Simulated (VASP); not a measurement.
A convergence study with VASP on NiAl (space group no. 221 when undisturbed): a few settings are varied, all else stays as given below, so the limit is that of these other settings. One atom is moved off its site, so that forces are finite.

```yaml
crystal:
  lattice:
    - [2.88133, 0.00000, 0.00000]
    - [0.00000, 2.88133, 0.00000]
    - [0.00000, 0.00000, 2.88133]
  atoms:
    - { symbol: Al, position: [0.50000, 0.50000, 0.51735] }
    - { symbol: Ni, position: [0.00000, 0.00000, 0.00000] }
```

Method: LDA (Ceperley-Alder, Perdew-Zunger), VASP's LDA PAW potentials (set 64) (plane waves; VASP 6.6.1). The last row used: 300 eV cut-off, 17×17×17 Γ-centred mesh, tetrahedra with Blöchl corrections, potentials Al Ni.

| setting | E (eV/atom) | pressure (GPa) | largest force (eV/Å) | irreducible k-points |
|---|---|---|---|---|
| 5×5×5 mesh | ___ | -8.29 | ___ | 18 |
| 6×6×6 mesh | -6.0797 | -8.08 | 0.262 | 40 |
| 7×7×7 mesh | ___ | -8.29 | 0.263 | 40 |
| 9×9×9 mesh | -6.0824 | -8.17 | 0.264 | 75 |
| 11×11×11 mesh | -6.0831 | -8.17 | 0.264 | 126 |
| 14×14×14 mesh | -6.0824 | -8.11 | 0.263 | 288 |
| 17×17×17 mesh | -6.0823 | -8.10 | 0.264 | 405 |

### Question
Some entries are withheld; supply them.

### Answer

- 5×5×5 mesh, E (eV/atom): -6.1408
- 5×5×5 mesh, largest force (eV/Å): 0.273
- 7×7×7 mesh, E (eV/atom): -6.0858

Left out are rungs that failed or repeat a setting and relaxations that didn't move; long series are thinned to 24 rows.

The structure is a typed NiAl crystal (space group no. 221). The cell was not relaxed at this level, it is distorted from the ideal structure. The run is not spin-polarised, so no magnetic state was tried. The electron count is odd and the run is not spin-polarised, which forces a metal.
